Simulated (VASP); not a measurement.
Method: LDA (Ceperley-Alder, Perdew-Zunger), VASP's LDA PAW potentials (set 64) (plane waves; VASP).

A VASP calculation is set up with these files.

File QPOINTS:
```
k-points along high-symmetry lines
13
Line-mode
Cartesian
  0.000000   0.000000   0.000000 ! GAMMA
  0.000000   0.156463   0.000000 ! X

  0.000000   0.156463   0.000000 ! X
  0.156463   0.156463   0.000000 ! M

  0.156463   0.156463   0.000000 ! M
  0.000000   0.000000   0.000000 ! GAMMA

  0.000000   0.000000   0.000000 ! GAMMA
  0.156463   0.156463   0.156463 ! R

  0.156463   0.156463   0.156463 ! R
  0.000000   0.156463   0.000000 ! X

  0.156463   0.156463   0.156463 ! R
  0.156463   0.156463   0.000000 ! M
```

### KPOINTS
```
Automatic mesh
0
Gamma
3 3 3
0 0 0
```

POSCAR:
```
LiHg
19.1738610
  0.4999999887   0.0000000000   0.0000000000
  0.0000000000   0.4999999887   0.0000000000
  0.0000000000   0.0000000000   0.4999999887
Li Hg
27 27
Cartesian
  0.0833333315   0.0833333315   0.0833333315
  0.0833333315   0.0833333315   0.2499999943
  0.0833333315   0.0833333315   0.4166666572
  0.0833333315   0.2499999943   0.0833333315
  0.0833333315   0.2499999943   0.2499999943
  0.0833333315   0.2499999943   0.4166666572
  0.0833333315   0.4166666572   0.0833333315
  0.0833333315   0.4166666572   0.2499999943
  0.0833333315   0.4166666572   0.4166666572
  0.2499999943   0.0833333315   0.0833333315
  0.2499999943   0.0833333315   0.2499999943
  0.2499999943   0.0833333315   0.4166666572
  0.2499999943   0.2499999943   0.0833333315
  0.2499999943   0.2499999943   0.2499999943
  0.2499999943   0.2499999943   0.4166666572
  0.2499999943   0.4166666572   0.0833333315
  0.2499999943   0.4166666572   0.2499999943
  0.2499999943   0.4166666572   0.4166666572
  0.4166666572   0.0833333315   0.0833333315
  0.4166666572   0.0833333315   0.2499999943
  0.4166666572   0.0833333315   0.4166666572
  0.4166666572   0.2499999943   0.0833333315
  0.4166666572   0.2499999943   0.2499999943
  0.4166666572   0.2499999943   0.4166666572
  0.4166666572   0.4166666572   0.0833333315
  0.4166666572   0.4166666572   0.2499999943
  0.4166666572   0.4166666572   0.4166666572
  0.0000000000   0.0000000000   0.0000000000
  0.0000000000   0.0000000000   0.1666666629
  0.0000000000   0.0000000000   0.3333333258
  0.0000000000   0.1666666629   0.0000000000
  0.0000000000   0.1666666629   0.1666666629
  0.0000000000   0.1666666629   0.3333333258
  0.0000000000   0.3333333258   0.0000000000
  0.0000000000   0.3333333258   0.1666666629
  0.0000000000   0.3333333258   0.3333333258
  0.1666666629   0.0000000000   0.0000000000
  0.1666666629   0.0000000000   0.1666666629
  0.1666666629   0.0000000000   0.3333333258
  0.1666666629   0.1666666629   0.0000000000
  0.1666666629   0.1666666629   0.1666666629
  0.1666666629   0.1666666629   0.3333333258
  0.1666666629   0.3333333258   0.0000000000
  0.1666666629   0.3333333258   0.1666666629
  0.1666666629   0.3333333258   0.3333333258
  0.3333333258   0.0000000000   0.0000000000
  0.3333333258   0.0000000000   0.1666666629
  0.3333333258   0.0000000000   0.3333333258
  0.3333333258   0.1666666629   0.0000000000
  0.3333333258   0.1666666629   0.1666666629
  0.3333333258   0.1666666629   0.3333333258
  0.3333333258   0.3333333258   0.0000000000
  0.3333333258   0.3333333258   0.1666666629
  0.3333333258   0.3333333258   0.3333333258
```

INCAR:
```
NFREE = 2
LWAVE = F
POTIM = 0.015
ENCUT = 520   # plane-wave cut-off (eV)
NELM = 100   # most electronic steps
PREC = Accurate
EDIFF = 1E-7
LMAXMIX = 6   # l cut-off of mixed one-centre charges
IBRION = 6   # finite differences
ISIF = 2
SYSTEM = LiHg
LREAL = F
ALGO = Normal
LCHARG = F
LASPH = T   # aspherical one-centre terms
NSW = 1
ISMEAR = 1   # Methfessel-Paxton
LPHON_DISPERSION = T
SIGMA = 0.1
```

POTCAR, in this order: Li_sv Hg (LDA.64 set). Program: vasp_std.

Output of the run:

### OSZICAR
```
       N       E                     dE             d eps       ncg     rms          rms(c)
DAV:   1     0.406377853645E+04    0.40638E+04   -0.18595E+05  1944   0.176E+03
DAV:   2     0.253348654488E+03   -0.38104E+04   -0.36472E+04  1944   0.505E+02
DAV:   3    -0.674511808057E+02   -0.32080E+03   -0.31133E+03  2346   0.132E+02
DAV:   4    -0.111313463354E+03   -0.43862E+02   -0.42923E+02  3232   0.342E+01
DAV:   5    -0.116435536980E+03   -0.51221E+01   -0.51173E+01  2680   0.824E+00    0.205E+01
DAV:   6    -0.106800944238E+03    0.96346E+01   -0.32534E+01  2197   0.170E+01    0.145E+01
DAV:   7    -0.106365907459E+03    0.43504E+00   -0.30063E+00  2456   0.296E+00    0.924E+00
DAV:   8    -0.106147961114E+03    0.21795E+00   -0.36428E-01  2632   0.161E+00    0.933E-01
DAV:   9    -0.106134993380E+03    0.12968E-01   -0.56243E-02  2264   0.631E-01    0.193E-01
DAV:  10    -0.106135161163E+03   -0.16778E-03   -0.70110E-03  2792   0.131E-01    0.140E-01
DAV:  11    -0.106135047690E+03    0.11347E-03   -0.48263E-04  2312   0.503E-02    0.589E-02
DAV:  12    -0.106135035035E+03    0.12655E-04   -0.48172E-05  2896   0.134E-02    0.299E-02
DAV:  13    -0.106135023760E+03    0.11276E-04   -0.20184E-05  2256   0.110E-02    0.824E-03
DAV:  14    -0.106135023359E+03    0.40068E-06   -0.86187E-06  2912   0.547E-03    0.363E-03
DAV:  15    -0.106135023410E+03   -0.51157E-07   -0.62446E-07  1872   0.127E-03
   1 F= -.10613502E+03 E0= -.10612718E+03  d E =-.235159E-01
 Found     2 degrees of freedom:
       N       E                     dE             d eps       ncg     rms          rms(c)
DAV:   1    -0.106133826748E+03    0.11966E-02   -0.95170E-01  2916   0.180E+00    0.616E-02
DAV:   2    -0.106134730692E+03   -0.90394E-03   -0.97938E-03  3047   0.177E-01    0.206E-02
DAV:   3    -0.106134743180E+03   -0.12488E-04   -0.27327E-04  3592   0.245E-02    0.967E-03
DAV:   4    -0.106134743180E+03    0.32014E-09   -0.23033E-05  4112   0.841E-03    0.399E-03
DAV:   5    -0.106134742892E+03    0.28769E-06   -0.12379E-06  3432   0.279E-03    0.132E-03
DAV:   6    -0.106134742901E+03   -0.90877E-08   -0.32131E-07  2552   0.127E-03
   2 F= -.10613474E+03 E0= -.10612690E+03  d E =-.235173E-01
       N       E                     dE             d eps       ncg     rms          rms(c)
DAV:   1    -0.106131551800E+03    0.31911E-02   -0.32346E+00  2916   0.266E+00    0.116E-01
DAV:   2    -0.106134704172E+03   -0.31524E-02   -0.34586E-02  3002   0.319E-01    0.410E-02
DAV:   3    -0.106134743179E+03   -0.39007E-04   -0.98182E-04  3592   0.459E-02    0.172E-02
DAV:   4    -0.106134743873E+03   -0.69416E-06   -0.86837E-05  4160   0.160E-02    0.794E-03
DAV:   5    -0.106134742810E+03    0.10630E-05   -0.44484E-06  3720   0.561E-03    0.294E-03
DAV:   6    -0.106134742805E+03    0.55006E-08   -0.14868E-06  3472   0.276E-03    0.122E-03
DAV:   7    -0.106134742893E+03   -0.88585E-07   -0.10189E-06  2360   0.123E-03    0.637E-04
DAV:   8    -0.106134742906E+03   -0.12908E-07   -0.20036E-07  1951   0.899E-04
   3 F= -.10613474E+03 E0= -.10612690E+03  d E =-.235174E-01
       N       E                     dE             d eps       ncg     rms          rms(c)
DAV:   1    -0.106133269697E+03    0.14732E-02   -0.28276E+00  2916   0.334E+00    0.697E-02
DAV:   2    -0.106134732785E+03   -0.14631E-02   -0.15290E-02  3059   0.264E-01    0.400E-02
DAV:   3    -0.106134746452E+03   -0.13667E-04   -0.51918E-04  4320   0.415E-02    0.225E-02
DAV:   4    -0.106134726313E+03    0.20139E-04   -0.51362E-05  3317   0.155E-02    0.669E-03
DAV:   5    -0.106134722985E+03    0.33278E-05   -0.94940E-06  3544   0.680E-03    0.312E-03
DAV:   6    -0.106134721546E+03    0.14392E-05   -0.27002E-06  3560   0.433E-03    0.120E-03
DAV:   7    -0.106134721153E+03    0.39256E-06   -0.99893E-07  3744   0.275E-03    0.769E-04
DAV:   8    -0.106134720972E+03    0.18084E-06   -0.20224E-07  2104   0.248E-03    0.229E-04
DAV:   9    -0.106134720980E+03   -0.73778E-08   -0.35855E-07  2568   0.168E-03
   4 F= -.10613472E+03 E0= -.10612688E+03  d E =-.235145E-01
       N       E                     dE             d eps       ncg     rms          rms(c)
DAV:   1    -0.106133534450E+03    0.11865E-02   -0.64302E+00  2916   0.391E+00    0.104E-01
DAV:   2    -0.106134749174E+03   -0.12147E-02   -0.12509E-02  3245   0.224E-01    0.647E-02
DAV:   3    -0.106134746016E+03    0.31586E-05   -0.65445E-04  4544   0.400E-02    0.401E-02
DAV:   4    -0.106134721633E+03    0.24383E-04   -0.87445E-05  3058   0.204E-02    0.883E-03
DAV:   5    -0.106134721167E+03    0.46581E-06   -0.60104E-06  3888   0.649E-03    0.448E-03
DAV:   6    -0.106134721060E+03    0.10683E-06   -0.12114E-06  3424   0.225E-03    0.169E-03
DAV:   7    -0.106134721056E+03    0.43074E-08   -0.10580E-07  1794   0.946E-04
   5 F= -.10613472E+03 E0= -.10612688E+03  d E =-.235145E-01
```

**OUTCAR**
```
------------------------ aborting loop because EDIFF is reached ----------------------------------------
  FORCE on cell =-STRESS in cart. coord.  units (eV):
  Direction    XX          YY          ZZ          XY          YZ          ZX
  --------------------------------------------------------------------------------------
  Total        1.6380592      1.6364056      1.6364056      0.0000000      0.0000000      0.0000000
  in kB        2.9785264      2.9755198      2.9755198      0.0000000      0.0000000      0.0000000
  external PRESSURE =       2.9765220 kB  Pullay stress =       0.0000000 kB
  volume of cell :      881.13
      direct lattice vectors                 reciprocal lattice vectors
     9.586930283  0.000000000  0.000000000     0.104308676  0.000000000  0.000000000
     0.000000000  9.586930283  0.000000000     0.000000000  0.104308676  0.000000000
     0.000000000  0.000000000  9.586930283     0.000000000  0.000000000  0.104308676
 POSITION                                       TOTAL-FORCE (eV/Angst)
 -----------------------------------------------------------------------------------
      1.59782      1.59782      1.59782        -0.003455     -0.004710     -0.004710
      1.59782      1.59782      4.79347        -0.000220     -0.000139     -0.000000
      1.59782      1.59782      7.98911        -0.003455     -0.004710      0.004710
      1.59782      4.79347      1.59782        -0.000220     -0.000000     -0.000139
      1.59782      4.79347      4.79347        -0.000445     -0.000000     -0.000000
      1.59782      4.79347      7.98911        -0.000220     -0.000000      0.000139
      1.59782      7.98911      1.59782        -0.003455      0.004710     -0.004710
      1.59782      7.98911      4.79347        -0.000220      0.000139     -0.000000
      1.59782      7.98911      7.98911        -0.003455      0.004710      0.004710
      4.79347      1.59782      1.59782        -0.000632     -0.000005     -0.000005
      4.79347      1.59782      4.79347         0.000137     -0.000006     -0.000000
      4.79347      1.59782      7.98911        -0.000632     -0.000005      0.000005
      4.79347      4.79347      1.59782         0.000137     -0.000000     -0.000006
      4.79347      4.79347      4.79347         0.000324     -0.000000     -0.000000
      4.79347      4.79347      7.98911         0.000137     -0.000000      0.000006
      4.79347      7.98911      1.59782        -0.000632      0.000005     -0.000005
      4.79347      7.98911      4.79347         0.000137      0.000006     -0.000000
      4.79347      7.98911      7.98911        -0.000632      0.000005      0.000005
      7.98911      1.59782      1.59782        -0.003493      0.004848      0.004848
      7.98911      1.59782      4.79347        -0.000214      0.000141     -0.000000
      7.98911      1.59782      7.98911        -0.003493      0.004848     -0.004848
      7.98911      4.79347      1.59782        -0.000214     -0.000000      0.000141
      7.98911      4.79347      4.79347        -0.000430     -0.000000     -0.000000
      7.98911      4.79347      7.98911        -0.000214     -0.000000     -0.000141
      7.98911      7.98911      1.59782        -0.003493     -0.004848      0.004848
      7.98911      7.98911      4.79347        -0.000214     -0.000141     -0.000000
      7.98911      7.98911      7.98911        -0.003493     -0.004848     -0.004848
     -0.01500      0.00000      0.00000         0.040541     -0.000000     -0.000000
      0.00000      0.00000      3.19564         0.000130     -0.000000     -0.000023
      0.00000      0.00000      6.39129         0.000130     -0.000000      0.000023
      0.00000      3.19564      0.00000         0.000130     -0.000023     -0.000000
      0.00000      3.19564      3.19564         0.000164      0.000010      0.000010
      0.00000      3.19564      6.39129         0.000164      0.000010     -0.000010
      0.00000      6.39129      0.00000         0.000130      0.000023     -0.000000
      0.00000      6.39129      3.19564         0.000164     -0.000010      0.000010
      0.00000      6.39129      6.39129         0.000164     -0.000010     -0.000010
      3.19564      0.00000      0.00000        -0.003551     -0.000000     -0.000000
      3.19564      0.00000      3.19564        -0.000606     -0.000000     -0.000083
      3.19564      0.00000      6.39129        -0.000606     -0.000000      0.000083
      3.19564      3.19564      0.00000        -0.000606     -0.000083     -0.000000
      3.19564      3.19564      3.19564         0.000396     -0.000370     -0.000370
      3.19564      3.19564      6.39129         0.000396     -0.000370      0.000370
      3.19564      6.39129      0.00000        -0.000606      0.000083     -0.000000
      3.19564      6.39129      3.19564         0.000396      0.000370     -0.000370
      3.19564      6.39129      6.39129         0.000396      0.000370      0.000370
      6.39129      0.00000      0.00000        -0.004298     -0.000000     -0.000000
      6.39129      0.00000      3.19564        -0.000666     -0.000000      0.000091
      6.39129      0.00000      6.39129        -0.000666     -0.000000     -0.000091
      6.39129      3.19564      0.00000        -0.000666      0.000091     -0.000000
      6.39129      3.19564      3.19564         0.000425      0.000353      0.000353
      6.39129      3.19564      6.39129         0.000425      0.000353     -0.000353
      6.39129      6.39129      0.00000        -0.000666     -0.000091     -0.000000
      6.39129      6.39129      3.19564         0.000425     -0.000353      0.000353
      6.39129      6.39129      6.39129         0.000425     -0.000353     -0.000353
 -----------------------------------------------------------------------------------
    total drift:                               -0.000015      0.000000      0.000000
  FREE ENERGIE OF THE ION-ELECTRON SYSTEM (eV)
  ---------------------------------------------------
  free  energy   TOTEN  =      -106.1347210561 eV

  energy  without entropy=     -106.1112065499  energy(sigma->0) =     -106.12688289
```
(Selected blocks of OUTCAR.)

The cell is a supercell, built from a database entry that may be metastable or hypothetical.
